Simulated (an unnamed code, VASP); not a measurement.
## In27P26S (S_P) in two plane-wave programs

One calculation is typed for both programs; each brings its own data sets. How far apart do they land? Of the first pair: The structure shown is the start of the unnamed-code relaxation below; VASP solves that cell, so the two are compared at the walk's first step.

Main program and level: unnamed code; plane waves, with VASP 6.6.1 beside it; r2SCAN.

**1. Set-up**

The cell holds 54 atoms: 27 In, 26 P and 1 S. Cell: a = 12.532 Å, b = 12.532 Å, c = 12.532 Å, α = 60.0°, β = 60.0°, γ = 60.0°. It derives from InP (InP (F-43m)). Nearest the centre at fractional (0.417, 0.417, 0.417): S54 at 0.05 Å, In15 at 2.52 Å, In14 at 2.54 Å, In23 at 2.55 Å, In17 at 2.55 Å, P42 at 4.13 Å, P38 at 4.15 Å, P40 at 4.15 Å. The cell carries charge +1.

Structure file:

```xyz
54
Lattice="0.0000 8.8613 8.8613 8.8613 0.0000 8.8613 8.8613 8.8613 0.0000" Properties=species:S:1:pos:R:3 pbc="T T T"
In   17.6967    8.8993    8.8813
In    2.9340   11.7713    8.8483
In   14.7903   14.7923   17.6837
In    2.9500    0.0400    2.9830
In    5.8630    2.9320    2.9570
In    8.9060   14.7913   11.8183
In   14.7413    8.8353    5.9400
In    8.8570    3.0010    5.8920
In   11.7940    5.9340    5.8710
In    8.8623    2.9220   11.7773
In    2.9290    5.8890    2.9930
In    5.9500    8.8820    2.9390
In    2.9860    2.9800    5.8790
In    5.9340    5.9370    5.8770
In    8.8630    8.8270    5.9440
In   14.7633   11.7683    8.8780
In    8.8730    5.9520    8.8820
In   11.8210    8.8920    8.9010
In    8.8573   14.7623    5.9570
In   11.7783    8.8900   14.7503
In   14.7283   11.8110   14.7393
In   11.7733   14.7803    8.8870
In    5.8740    8.8380    8.8320
In    8.8250   11.8110    8.8960
In   14.7553   14.7313   11.7850
In    8.8240    8.8320   11.8310
In   11.7810   11.8040   11.7800
P     1.4620    1.4290    1.4780
P     4.4300    4.3910    1.5070
P     7.3860    7.3660    1.5240
P     4.4460    1.4700    4.4780
P     7.4220    4.3990    4.4220
P    10.3750    7.3830    4.4640
P     7.3930    1.4330    7.3610
P    10.3560    4.4220    7.4310
P    13.3340    7.4110    7.3760
P     1.4420    4.4650    4.4390
P     4.4360    7.4150    4.4700
P     7.4150   10.3430    4.4700
P     4.4280    4.4770    7.3650
P    10.3810   10.3130    7.3910
P     7.4070    4.4610   10.3050
P    10.3670    7.3530   10.3120
P    13.2690   10.3270   10.2950
P     1.4400    7.4110    7.3630
P     4.4380   10.3510    7.4320
P     7.3670   13.3300    7.3580
P     4.4780    7.3880   10.3530
P     7.3450   10.3350   10.3080
P    10.3810   13.2860   10.3640
P     7.3770    7.3620   13.3360
P    10.3230   10.3210   13.3360
P    13.2730   13.2460   13.2890
S     7.3410    7.3610    7.3920
```

**2. The unnamed code: relaxation, r2SCAN**

The unnamed code runs on its PAW soft_1 files.

The two programs are compared at the cell with which this relaxation starts, whose forces are those of its first step.

Input file input.yaml:

```yaml
crystal:
  lattice:
    - [0.0, 2.95377733, 2.95377733]
    - [2.95377733, 0.0, 2.95377733]
    - [2.95377733, 2.95377733, 0.0]
  atoms:
    - { symbol: In, position: [0.0, 0.0, 0.0] }
    - { symbol: P, position: [0.25, 0.25, 0.25] }
  supercell: [3, 3, 3]
  defects: [{ substitution: { at: 27, symbol: S } }]
total_charge: 1
basis:
  ecutwfc: 500
  xc_grid: 2
hamiltonian:
  xc: r2scan
  pseudopotentials: { kind: paw, paw: { folder: soft_1 } }
kpoints:
  mp_grid: { grid: [2, 2, 2], shift: [0.5, 0.5, 0.5] }
scf:
  occupations: { method: fixed }
  max_iter: 100
output:
  forces: true
  charged_corrections:
    epsilon: 11.88
    static_epsilon: 14.87
    defect_position: [0.416667, 0.416667, 0.416667]
relax:
  f_tol: 0.02
  max_steps: 60
  random_displacement: { amplitude: 0.05, seed: 6091 }
checkpoint:
  write: "../qp1.relax.run"
  compress: false
  write_wavefunctions: true
  write_every: 100000
```

Started as:

```
$ dft run input.yaml --threads 32 --pin off --max-ram 84787MiB --backend cuda --events-out ev --progress --plain --runs-dir out --max-vram 78GiB
```

Numbers of over 12 decimals in the logs are rounded to 6 here.

Output:

```text
Engine: dft, aarch64-unknown-linux-gnu
Pseudopotentials: kind: paw
Pseudopotential: In, paw, valence charge 13, recommended cutoff 500 eV (meta_gga), soft_1/In.paw
Pseudopotential: P, paw, valence charge 5, recommended cutoff 500 eV (meta_gga), soft_1/P.paw
Pseudopotential: S, paw, valence charge 6, recommended cutoff 500 eV (meta_gga), soft_1/S.paw
Functional definition: r2SCAN
  parameter k0 = 0.174
  parameter k1 = 0.065
  parameter a1 = 4.9479
  exchange = r2scan_x(k0 = k0, k1 = k1, a1 = a1)
  correlation = r2scan_c
[...]
Crystal: 54 atoms, lattice volume = 1391.640 Å³
Basis set: ecut = 500 eV, 35557 PW (Γ), exchange–correlation on 192×192×192 points (8 copies of the dense FFT grid, shifted against one another)
Bands: 297, of which v1, the nominal top of the filled ones, is band 243 counted from 1 (242 counted from 0)
Symmetry: 1 space group operations
k-points: 4 of 8 (time reversal used)
Non-local potential: In, projectors of the file, l = 0: 2, l = 1: 2, l = 2: 2, l = 3: 1
Non-local potential: P, projectors of the file, l = 0: 2, l = 1: 2, l = 2: 1
Non-local potential: S, projectors of the file, l = 0: 2, l = 1: 2, l = 2: 1
PAW form: soft (Blöchl's): semilocal exchange-correlation on the pseudo side does not see the compensation charge
PAW frozen core: In, regenerated for the run's functional (the file was generated under x = pbe(κ = 0.804, μ = 0.219515), c = pbe(β = 0.066725))
PAW frozen core: P, regenerated for the run's functional (the file was generated under x = pbe(κ = 0.804, μ = 0.219515), c = pbe(β = 0.066725))
PAW frozen core: S, regenerated for the run's functional (the file was generated under x = pbe(κ = 0.804, μ = 0.219515), c = pbe(β = 0.066725))
PAW one-centre angular grid: In, 590 points (default); XC on 160 Gauss nodes
PAW one-centre angular grid: P, 302 points (default); XC on 160 Gauss nodes
PAW one-centre angular grid: S, 302 points (default); XC on 160 Gauss nodes
Initial density: superposition of atomic densities (chi_scale 0.1, normalization cell, long waves kept (reshape's long-wave potential 0.12 eV rms))
Initial wavefunctions: pseudopotential atomic-orbital guess
[...]
Functional: x = r2scan, c = r2scan; τ floored in thin density (d = 2e-4 eV/Å³)
SCF iter   1: F=—  HF=-172196.061366 eV  |Δ(HF+E_count)|=         —  Δρ=3.64e-2  dr2=2.66e1  dr2_τ=6.00e-1  Hψ=4265
preconditioner: auto → Resta (q_TF=auto, 2.290 Å⁻¹)  ε∞=3.5  [insulator: Δε(μ)=1.768 eV  Ē_g=13.890 eV  n_scr=282 (ndim 8)  ℏωp=21.9 eV  f_vac=0.000  ε∞_Penn≈3.5]
SCF iter   2: F=—  HF=-172192.219195 eV  |Δ(HF+E_count)|=    3.84e0  Δρ=2.00e-2  dr2=5.81e0  dr2_τ=5.03e-2  Hψ=1568
[...]
SCF iter   8: F=-172192.362632 eV  HF=-172192.362632 eV  |Δ(HF+E_count)|=   2.59e-6  Δρ=6.24e-6  dr2=1.14e-6  dr2_τ=3.81e-8  Hψ=4261
SCF 1 converged in 8 iterations: F = -172192.362632 eV  dr2 = 1.14e-6
  greatest PAW one-centre occupation: 0.982 electrons in one spin orbital (limit 2), on the In atom at site 28 (counted from 0), in its partial waves of l = 2
relax step   1: F+E_penalty+E_count = -172192.36263177 eV  Δ(F+E_penalty+E_count) = +0.000e0 eV  max|allowed force component| = 9.330e-1 eV/Å  Δτ_max = 0.0000 Å  (8 SCF iters, dr2 threshold 1.00e-5 eV, accepted)
[...]
relax step   2: F+E_penalty+E_count = -172192.99584515 eV  Δ(F+E_penalty+E_count) = -6.332e-1 eV  max|allowed force component| = 4.332e-1 eV/Å  Δτ_max = 0.1947 Å  (7 SCF iters, dr2 threshold 5.44e-5 eV, accepted)
[...]
relax step   3: F+E_penalty+E_count = -172193.21042821 eV  Δ(F+E_penalty+E_count) = -2.146e-1 eV  max|allowed force component| = 1.094e-2 eV/Å  Δτ_max = 0.0638 Å  (6 SCF iters, dr2 threshold 1.17e-5 eV, accepted)
[...]
relax step   4: F+E_penalty+E_count = -172193.21043022 eV  Δ(F+E_penalty+E_count) = -2.010e-6 eV  max|allowed force component| = 1.084e-2 eV/Å  Δτ_max = 0.0000 Å  (4 SCF iters, accepted)
[...]
NSCF: frozen V_eff on 4 k-points
the band table was solved once a step of the walk had ended and its energy, with any forces and stress, was formed, with the checks that follow a solve (6181 applications of the Hamiltonian). They found nothing against the state; the energy, forces and stress were not computed again (output.eigenvalues in the input reference)
[...]
iter 1 solved again at ethr=1.00e-12 eV; its pass at ethr=3.10e-3 eV (dr2=4.44e-9 eV) is discarded
SCF iter   1: F=—  HF=-172193.210430 eV  |Δ(HF+E_count)|=         —  Δρ=3.56e-7  dr2=4.35e-9  dr2_τ=2.26e-10  Hψ=4521
[...]
SCF iter   2: F=-172193.210430 eV  HF=-172193.210430 eV  |Δ(HF+E_count)|=    0.00e0  Δρ=2.14e-7  dr2=1.32e-9  dr2_τ=1.01e-11  Hψ=2261
SCF 5 converged in 2 iterations: F = -172193.210430 eV  dr2 = 1.32e-9
[...]
NSCF: frozen V_eff on 4 k-points
the band table was solved once a step of the walk had ended and its energy, with any forces and stress, was formed, with the checks that follow a solve (4392 applications of the Hamiltonian). They found nothing against the state; the energy, forces and stress were not computed again (output.eigenvalues in the input reference)
SCF converged after 2 iterations
Free energy (F): -172193.210430 eV
Harris-Foulkes:  -172193.210430 eV  (|F-HF|=4.07e-10)
Internal energy: -172193.210430 eV  (E = F + TS)
E sigma→0 (E₀):  -172193.210430 eV
Fermi energy:    6.428789 eV
--- Per-component energies (eV) ---
  E_band       = -1777.458400
  E_kinetic    = 7767.129121
  E_local      = -36402.060413  (includes V_loc(G=0)·N_el)
  E_nonlocal   = 9698.440561
  E_hartree    = 14611.250286
  E_xc         = -5383.181725
  E_vxc        = -4307.879375  (∫ρ·V_xc dr)
  E_paw        = -129723.671019  (= ΣΔE_a)
  E_vpaw       = -8008.741176  (= ΣTr[D̂ρ^β])
  E_aug_tail   = -0.002123  (compensation charges beyond the density's cutoff)
  E_vtau       = 253.154403  (kinetic-family band-sum trace: ∫τ·v_τ [+ j·A + Jᵃ·Aᵃ] dr)
  E_ewald      = -32784.713291
  E_core_change = 23.598174  (= ΣΔE_core)
  E_smearing   = -0.000000  (= −TS)
  E_closure    = -0.000000  (closes the sum)
  E_deformation_potential = 12.781458  (in the stress; not in F)
  Σ components = -172193.210430   (vs F -172193.210430, Δ=0.00e0)
--- Forces (eV/Å), atoms counted from 1 ---
  atom   1  In    -0.00033694    -0.00238079    -0.00048587
  atom   2  P     -0.00442824    -0.00041335     0.00014305
  atom   3  In     0.00029980    -0.00059002     0.00415158
  atom   4  P     -0.00271627    -0.00204959     0.00152791
  atom   5  In     0.00393718     0.00547056    -0.00237882
  atom   6  P     -0.00101402     0.00061868     0.00523950
  [... 48 more lines of this table ...]
  max |Σ_I F_I| component: 8.76e-5 eV/Å
--- Charged-cell corrections in eV (Makov–Payne, q = +1.000 e, ε = 14.870) ---
  F (periodic)     = -172193.210430  (uncorrected; the corrections below are reported, never added to it)
  E_corr1          = +0.125259  (monopole, q²α_M/2εL)
  F Makov-Payne    = -172193.085171  (F + E_corr1; no measured alignment; for a localised charge, not one spread in a band: unchecked)
  no potential alignment in this run, which stands beside a crystal: run the host's input off dft write-host-input, and read the two finished runs by dft place-levels (neither reads a slab, a wire or a sheet, whose cell leaves a vacuum)
--- Band table (eV) ---
  k-point 0: bands = ["-8.6653", "-8.3873", "-8.3873", "-8.3764", "-8.3761", "-8.3759", "-8.3739", "-8.3736", "-8.3723", "-8.3465", "-8.3464", "-8.3458", "-8.2186", "-8.2121", "-8.2118", "-8.2106", "-
  k-point 1: bands = ["-8.6655", "-8.3883", "-8.3868", "-8.3757", "-8.3749", "-8.3748", "-8.3743", "-8.3736", "-8.3731", "-8.3480", "-8.3466", "-8.3442", "-8.2225", "-8.2124", "-8.2122", "-8.2094", "-
  k-point 2: bands = ["-8.6655", "-8.3882", "-8.3868", "-8.3758", "-8.3750", "-8.3746", "-8.3741", "-8.3736", "-8.3732", "-8.3479", "-8.3468", "-8.3441", "-8.2225", "-8.2124", "-8.2121", "-8.2095", "-
  k-point 3: bands = ["-8.6655", "-8.3882", "-8.3868", "-8.3758", "-8.3751", "-8.3747", "-8.3741", "-8.3736", "-8.3731", "-8.3477", "-8.3472", "-8.3439", "-8.2226", "-8.2123", "-8.2121", "-8.2096", "-
--- Relaxed structure (4 steps of the walk, 4 accepted, 0 SCFs on fresh bases) ---
  F+E_penalty+E_count = -172193.21043022 eV   max|allowed force component| = 1.084e-2 eV/Å
  atoms:
    - { symbol: In, position: [0.000260648, 9.388517911062072e-5, -0.000363205] }
    - { symbol: P, position: [0.083466, 0.083365, 0.082973] }
    - { symbol: In, position: [0.000614584, 0.000358932, 0.332668] }
    - { symbol: P, position: [0.083492, 0.083374, 0.416461] }
    - { symbol: In, position: [0.000172044, 0.000207875, 0.666199] }
    - { symbol: P, position: [0.083144, 0.083060, 0.750002] }
  [... 48 more lines of this table ...]
```

Wall time 8.5 s (1 × NVIDIA GB200 (shared by up to 2 runs) with 32 threads of Arm Neoverse V2, shared host); peak memory 3.5 GiB.

**3. VASP: single point, r2SCAN, start cell, pair 1**

The same cell, functional and mesh now go to VASP, with its own data sets.

Lines of VASP's logs that name or quote its potential files are left out.

Input file INCAR:

```
SYSTEM = In27P26S
PREC = Accurate
ENCUT = 440
EDIFF = 1E-06
NELM = 120
ISMEAR = 0
SIGMA = 0.01
LREAL = Auto
ALGO = Normal
METAGGA = R2SCAN
LASPH = .TRUE.
NELECT = 486
NBANDS = 281
LORBIT = 11
LWAVE = .FALSE.
LCHARG = .FALSE.
ISIF = 2
ISYM = 0
GGA_COMPAT = .FALSE.
EFERMI = MIDGAP
LMIXTAU = .TRUE.
```

Input file POSCAR:

```
In27P26S
1.0
    0.0000000000      8.8613319841      8.8613319841
    8.8613319841      0.0000000000      8.8613319841
    8.8613319841      8.8613319841      0.0000000000
In P S
27 26 1
Direct
    0.0047396938      0.9975173033      0.9995486006
    0.9979122777      0.0006206742      0.3304807906
    0.9979122777      0.9976865780      0.6714001925
    0.0041190196      0.3325120879      0.0003949745
    0.0014670481      0.3322299633      0.3294087170
    0.9989279264      0.3347690850      0.6702716940
    0.0019184475      0.6684096714      0.9951474564
    0.0020312973      0.6628800287      0.3366311075
    0.0006206742      0.6619208050      0.6690303456
    0.3293522921      0.9997178754      0.0003949745
    0.3358975835      0.0018620226      0.3286751930
    0.3312707396      0.0003949745      0.6710616430
    0.3313835894      0.3320606885      0.0049089685
    0.3317785639      0.3314400144      0.3382110055
    0.3333584618      0.3374210565      0.6627671789
    0.3319478387      0.6699331444      0.9961066801
    0.3363489829      0.6659833996      0.3353333342
    0.3369696571      0.6675068726      0.6664912240
    0.6693124703      0.0029340961      0.9966145044
    0.6693124703      0.9952603062      0.3339227111
    0.6670554732      0.9962759549      0.6658141248
    0.6711180679      0.3317785639      0.9968402042
    0.6655884251      0.3311014648      0.3317785639
    0.6704409688      0.3334713117      0.6624286293
    0.6636135527      0.6663219492      0.9988150766
    0.6680146970      0.6671118981      0.3286751930
    0.6659833996      0.6633878530      0.6660962495
    0.0815340178      0.0852580629      0.0797284202
    0.0828317911      0.0872329353      0.4126919076
    0.0848630885      0.0871200855      0.7463889189
    0.0847502386      0.4205913972      0.0811390434
    0.0789384712      0.4200835728      0.4174880263
    0.0830574908      0.4207042470      0.7501129640
    0.0790513211      0.7516364370      0.0826625163
    0.0844681140      0.7541191338      0.4145539301
    0.0819854172      0.7503950887      0.7543448335
    0.4210427966      0.0798976950      0.0828317911
    0.4203092725      0.0841295644      0.4164723776
    0.4174316013      0.0870072356      0.7497744145
    0.4183344001      0.4128047574      0.0868943858
    0.4131997319      0.4208735218      0.7506207884
    0.4152310292      0.7476866922      0.0881921591
    0.4117891087      0.7519185617      0.4179958506
    0.4148924797      0.7468967433      0.7505079385
    0.7523699611      0.0785434968      0.0839602896
    0.7529906353      0.0857094623      0.4151181794
    0.7516364370      0.0787127715      0.7526520857
    0.7483637913      0.4199707230      0.0853709128
    0.7503386637      0.4129176073      0.4159645533
    0.7487023409      0.4208735218      0.7506207884
    0.7516364370      0.7533291848      0.0791641709
    0.7523699611      0.7525956608      0.4123533580
    0.7483073664      0.7513543124      0.7465017688
    0.4182215503      0.4159645533      0.4124662079
```

Input file KPOINTS:

```
Points of the shifted mesh
8
Reciprocal
 0.2500000000  0.2500000000  0.2500000000 1
 0.2500000000  0.2500000000  0.7500000000 1
 0.2500000000  0.7500000000  0.2500000000 1
 0.2500000000  0.7500000000  0.7500000000 1
 0.7500000000  0.2500000000  0.2500000000 1
 0.7500000000  0.2500000000  0.7500000000 1
 0.7500000000  0.7500000000  0.2500000000 1
 0.7500000000  0.7500000000  0.7500000000 1
```

PAW data sets: In_d, P and S (PBE family, release 64).

Started as:

```
$ export OMP_NUM_THREADS=3
$ mpirun -np 1 vasp_std
```

Output:

```text
[banner, memory and clock lines left out]
running    1 mpi-ranks, on    1 nodes
[...]
Offloading initialized ...    1 GPUs detected
[...]
|                                                                             |
|               ----> ADVICE to this user running VASP <----                  |
|                                                                             |
|     You enforced a specific xc type in the INCAR file but a different       |
|     [... a line on the potential file left out ...]
|     I HOPE YOU KNOW WHAT YOU ARE DOING!                                     |
|                                                                             |

 LDA part: xc-table for (None), standard interpolation
 POSCAR, INCAR and KPOINTS ok, starting setup
[...]
entering main loop
       N       E                     dE             d eps       ncg     rms          rms(c)
DAV:   1     0.485006995802E+04    0.48501E+04   -0.19080E+05  4496   0.182E+03
DAV:   2     0.916457702015E+02   -0.47584E+04   -0.46822E+04  4496   0.520E+02
DAV:   3    -0.868631702521E+03   -0.96028E+03   -0.90723E+03  4913   0.243E+02
DAV:   4    -0.969643660346E+03   -0.10101E+03   -0.99680E+02  5512   0.734E+01
DAV:   5    -0.973518953940E+03   -0.38753E+01   -0.38496E+01  6184   0.136E+01BRMIX: very serious problems
 the old and the new charge density differ
 old charge density:   487.00000 new  486.00000
    0.448E+01
DAV:   6    -0.876319111904E+03    0.97200E+02   -0.52294E+01  5880   0.434E+01    0.199E+01
DAV:   7    -0.875997128677E+03    0.32198E+00   -0.12318E+01  5528   0.704E+00    0.118E+01
DAV:   8    -0.876344281685E+03   -0.34715E+00   -0.10396E+00  6560   0.376E+00    0.413E+00
DAV:   9    -0.876321465284E+03    0.22816E-01   -0.30471E-01  5464   0.169E+00    0.114E+00
[...]
DAV:  14    -0.876327009436E+03    0.58952E-05   -0.19644E-04  6520   0.347E-02    0.781E-02
DAV:  15    -0.876327009408E+03    0.28333E-07   -0.34549E-05  5256   0.158E-02    0.549E-02
DAV:  16    -0.876327008623E+03    0.78479E-06   -0.33668E-06  3800   0.205E-02
   1 F= -.87632701E+03 E0= -.87632701E+03  d E =0.000000E+00
```

Parts of OUTCAR (step 3):

```text
  Total       -9.3420745     -9.4369850     -9.4674187     -2.1706962     -3.5642303      1.2314024
  in kB      -10.7554081    -10.8646772    -10.8997152     -2.4990941     -4.1034517      1.4176974
  external PRESSURE =     -10.8399335 kB  Pullay stress =       0.0000000 kB

 POSITION                                       TOTAL-FORCE (eV/Angst)
 -----------------------------------------------------------------------------------
     17.69666      8.89933      8.88133        -0.091562     -0.585535     -0.163308
      2.93400     11.77133      8.84833         0.125927      0.265247      0.647336
     14.79033     14.79233     17.68366        -0.240608     -0.202506      0.486143
      2.95000      0.04000      2.98300         0.321198     -0.096063     -0.077811
      5.86300      2.93200      2.95700         0.165607     -0.014414      0.087847
      8.90600     14.79133     11.81833        -0.092798     -0.225210      0.042674
     14.74133      8.83533      5.94000         0.467836      0.127978     -0.334571
      8.85700      3.00100      5.89200         0.167445     -0.468464      0.509184
     11.79400      5.93400      5.87100         0.627643     -0.463427      0.666738
      8.86233      2.92200     11.77733         0.191777      0.388357      0.259932
      2.92900      5.88900      2.99300         0.411234     -0.090941     -0.122000
      5.95000      8.88200      2.93900        -0.360489     -0.001943      0.188734
      2.98600      2.98000      5.87900        -0.310439      0.128003      0.049142
      5.93400      5.93700      5.87700        -0.656183     -0.939808     -0.561153
[...]
-----------------------------------------------------------------------------------
    total drift:                                0.004757      0.000998     -0.013237

  FREE ENERGIE OF THE ION-ELECTRON SYSTEM (eV)
  ---------------------------------------------------
  free  energy   TOTEN  =      -876.3270086229 eV

  energy  without entropy=     -876.3270086229  energy(sigma->0) =     -876.32700862

[... 2 further parts left out ...]
```

The run ends at a pressure of -1.08 GPa, with forces up to 1.3 eV/Å.

**4. Comparison**

Known differences besides the potentials themselves: VASP keeps PBE cores, the unnamed code makes them for the functional; fixed occupations in the unnamed code, narrow Gaussian smearing in VASP; the cutoff is 500 eV in the unnamed code and 440 eV in VASP (PREC = Accurate, projectors in real space). Total energies have different zeros and are not compared.

Forces on 7 of the 54 atoms, those with the largest forces and the largest differences (eV/Å; atoms numbered as in POSCAR):

```tsv
atom	unnamed code x, y, z	VASP x, y, z
In9	0.632, -0.464, 0.673	0.628, -0.463, 0.667
In14	-0.640, -0.933, -0.550	-0.656, -0.940, -0.561
In15	0.602, 0.667, -0.416	0.613, 0.683, -0.429
In17	0.493, -0.786, 0.186	0.508, -0.801, 0.198
In23	-0.306, 0.603, 0.712	-0.324, 0.620, 0.724
P36	-0.845, -0.368, 0.328	-0.841, -0.364, 0.326
P44	0.348, 0.161, 0.780	0.348, 0.159, 0.781
```

The forces differ by 5.6 meV/Å r.m.s., which is 1.5 % of the r.m.s. force of 0.367 eV/Å (both taken over all components). The cell carries a charge of +1 e against a uniform background, so its pressure also hangs on how the neutralising background is counted, and in a defect's cell a gap may be the spacing between its levels.

(Part 1 of 2 ends here.)

[Lines on the potential files, build, host, timing and source positions are cut from VASP's logs without a mark.]

[Logs are printed without paths, hosts, clocks, repeated set-up lines and the standing remarks that a program may print on its own settings, such as how far it seeks lower states.]

[Hosts, paths, dates, database ids (printed as entryN), source tags and the programs' standing remarks are cut or masked in the printed files.]

[VASP runs that did not converge can be left out without a line of their own.]
